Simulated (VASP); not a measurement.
VASP input:

INCAR:
```
SYSTEM = Zn
PREC = Accurate
ENCUT = 400
EDIFF = 1E-6
NELM = 100
ALGO = Normal
LREAL = .FALSE.
LASPH = .TRUE.
ISMEAR = 1
SIGMA = 0.1
LMAXMIX = 4
LWAVE = .FALSE.
LCHARG = .FALSE.
ISIF = 2
METAGGA = R2SCAN
LEPSILON = .TRUE.
```

POSCAR:
```
Zn
1
    1.3300000000    -2.3036280000     0.0000000000
    1.3300000000     2.3036280000     0.0000000000
    0.0000000000     0.0000000000     4.9500000000
Zn
2
Direct
  0.3333330000   0.6666670000   0.2500000000
  0.6666670000   0.3333330000   0.7500000000
```

KPOINTS:
```
Automatic mesh
0
Gamma
12 12 6
0 0 0
```

POTCAR, in this order: Zn (PBE.64 set). Program: vasp_std.

What VASP printed:

**standard output**
```
 POSCAR found type information on POSCAR Zn
 POSCAR found :  1 types and       2 ions
 Reading from existing POTCAR
 Reading from existing POTCAR

 -----------------------------------------------------------------------------
|                                                                             |
|               ----> ADVICE to this user running VASP <----                  |
|                                                                             |
|     You enforced a specific xc type in the INCAR file but a different       |
|     type was found in the POTCAR file.                                      |
|     I HOPE YOU KNOW WHAT YOU ARE DOING!                                     |
|                                                                             |
 -----------------------------------------------------------------------------

 LDA part: xc-table for (None), standard interpolation
 POSCAR, INCAR and KPOINTS ok, starting setup
 WAVECAR not read
 entering main loop
       N       E                     dE             d eps       ncg     rms          rms(c)
DAV:   1     0.670945801925E+02    0.67095E+02   -0.11458E+04  2496   0.207E+03
DAV:   2    -0.184493917977E+02   -0.85544E+02   -0.84690E+02  2496   0.276E+02
DAV:   3    -0.208164447968E+02   -0.23671E+01   -0.23643E+01  3080   0.578E+01
DAV:   4    -0.208230357380E+02   -0.65909E-02   -0.65908E-02  2896   0.310E+00
DAV:   5    -0.208230469638E+02   -0.11226E-04   -0.11226E-04  2976   0.104E-01    0.408E+00
DAV:   6    -0.177575289583E+02    0.30655E+01   -0.24299E+00  2472   0.336E+01    0.405E+00
DAV:   7    -0.177389520646E+02    0.18577E-01   -0.12787E-01  3136   0.786E+00    0.236E+00
DAV:   8    -0.177609562965E+02   -0.22004E-01   -0.66744E-02  3096   0.447E+00    0.421E-01
DAV:   9    -0.177590203432E+02    0.19360E-02   -0.28372E-02  2872   0.365E+00    0.160E-01
DAV:  10    -0.177587560756E+02    0.26427E-03   -0.10278E-03  2760   0.536E-01    0.972E-02
DAV:  11    -0.177585236071E+02    0.23247E-03   -0.76043E-04  3184   0.584E-01    0.609E-03
DAV:  12    -0.177585165459E+02    0.70612E-05   -0.73535E-05  3072   0.139E-01    0.187E-02
DAV:  13    -0.177585255260E+02   -0.89802E-05   -0.45856E-05  2736   0.145E-01    0.367E-03
DAV:  14    -0.177585246676E+02    0.85847E-06   -0.14221E-06  1872   0.250E-02
   1 F= -.17758525E+02 E0= -.17758565E+02  d E =0.119762E-03

 -----------------------------------------------------------------------------
|                                                                             |
|     EEEEEEE  RRRRRR   RRRRRR   OOOOOOO  RRRRRR      ###     ###     ###     |
|     E        R     R  R     R  O     O  R     R     ###     ###     ###     |
|     E        R     R  R     R  O     O  R     R     ###     ###     ###     |
|     EEEEE    RRRRRR   RRRRRR   O     O  RRRRRR       #       #       #      |
|     E        R   R    R   R    O     O  R   R                               |
|     E        R    R   R    R   O     O  R    R      ###     ###     ###     |
|     EEEEEEE  R     R  R     R  OOOOOOO  R     R     ###     ###     ###     |
|                                                                             |
|     You have switched on METAGGA and linear-response routines. This         |
|     combination is currently not supported. If you have selected            |
|     LEPSILON=.TRUE., you can try using LCALCEPS=.TRUE. instead. In all      |
|     other cases, VASP will stop. SOOO sorry...                              |
|                                                                             |
|       ---->  I REFUSE TO CONTINUE WITH THIS SICK JOB ... BYE!!! <----       |
|                                                                             |
 -----------------------------------------------------------------------------
```

Task: Read input and log: which fault does this run have?
A. NELM is too small, so the electronic loop ends before EDIFF is met
B. molecular dynamics (IBRION = 0) was asked for without POTIM
C. LEPSILON was set with a meta-GGA
D. the mesh has unequal divisions along equivalent axes and breaks the lattice's symmetry

Result: C, LEPSILON was set with a meta-GGA. VASP stops with an error: You have switched on METAGGA and linear-response routines. This combination is currently not supported. If you have selected LEPSILON=.TRUE., you can try using LCALCEPS=.TRUE. instead. In all other cases, VASP will stop. SOOO sorry... ----> I REFUSE TO CONTINUE WITH THIS SICK JOB ... BYE!!! <----

In an insulator, the mend is a GGA with LEPSILON, or finite fields (LCALCEPS) with the meta-GGA. Zn is a metal and has no finite static dielectric constant, so here LEPSILON should be left out altogether. The plain static run on this cell (PBE GGA, plane waves, VASP's PBE PAW potentials (set 64)) converges, and its OSZICAR ends with
```
   1 F= -.21984579E+01 E0= -.21986298E+01  d E =0.515889E-03
```

The compound is Zn in the hcp structure. The cell was not relaxed at this level.
